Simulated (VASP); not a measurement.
OSZICAR of a VASP run on Ni3Ge (space group Pm-3m):

File OSZICAR:
```
       N       E                     dE             d eps       ncg     rms          rms(c)
DAV:   1     0.260626215149E+03    0.26063E+03   -0.17970E+04  1910   0.341E+03
DAV:   2    -0.219465550584E+02   -0.28257E+03   -0.27645E+03  1820   0.556E+02
DAV:   3    -0.577296286032E+02   -0.35783E+02   -0.35142E+02  1836   0.181E+02
DAV:   4    -0.588040207126E+02   -0.10744E+01   -0.10696E+01  1962   0.358E+01
DAV:   5    -0.588297420931E+02   -0.25721E-01   -0.25713E-01  2222   0.481E+00    0.181E+01
DAV:   6    -0.544078760865E+02    0.44219E+01   -0.60998E+01  1932   0.108E+02    0.175E+01
DAV:   7    -0.507417222584E+02    0.36662E+01   -0.18021E+01  1908   0.563E+01    0.352E+00
DAV:   8    -0.507740843398E+02   -0.32362E-01   -0.79018E-01  2146   0.781E+00    0.225E+00
DAV:   9    -0.507292981585E+02    0.44786E-01   -0.23142E-01  1994   0.657E+00    0.523E-01
DAV:  10    -0.507346081940E+02   -0.53100E-02   -0.22922E-02  2320   0.145E+00    0.171E-01
DAV:  11    -0.507370622233E+02   -0.24540E-02   -0.37630E-03  1918   0.570E-01    0.468E-02
DAV:  12    -0.507373179990E+02   -0.25578E-03   -0.42955E-04  1930   0.210E-01    0.342E-02
DAV:  13    -0.507373430568E+02   -0.25058E-04   -0.16355E-04  1866   0.122E-01    0.861E-03
DAV:  14    -0.507373913077E+02   -0.48251E-04   -0.17522E-05  1882   0.367E-02    0.824E-03
DAV:  15    -0.507373998821E+02   -0.85744E-05   -0.18529E-05  1996   0.491E-02    0.397E-03
DAV:  16    -0.507374012665E+02   -0.13844E-05   -0.22720E-06  1356   0.194E-02    0.931E-04
DAV:  17    -0.507374016313E+02   -0.36474E-06   -0.35774E-07   942   0.621E-03
   1 F= -.50737402E+02 E0= -.50737252E+02  d E =-.507374E+02
```

Task: Which electronic solver shows in the log?

Result: It is blocked Davidson (ALGO = Normal, or the opening steps of other solvers). The INCAR had ALGO = Normal.

Task: How was spin treated?

Result: Without spin polarisation: there is no mag entry.

Task: Can the final energy be trusted as converged?

Result: The run converged. It stopped with EDIFF = 1E-6, NELM = 100, NSW = 60 and EDIFFG = -0.01 after 1 ionic step (r2SCAN meta-GGA, plane waves, VASP's PBE PAW potentials (set 64)).

The structure comes from a computed database's Ni3Ge entry (Pm-3m); how it stands against other phases isn't given here. The cell was free to relax at this level (ISIF = 3), and the starting cell already met the stopping criterion, with a residual pressure of about 0.07 GPa in size. The run is not spin-polarised, so no magnetic state was tried.
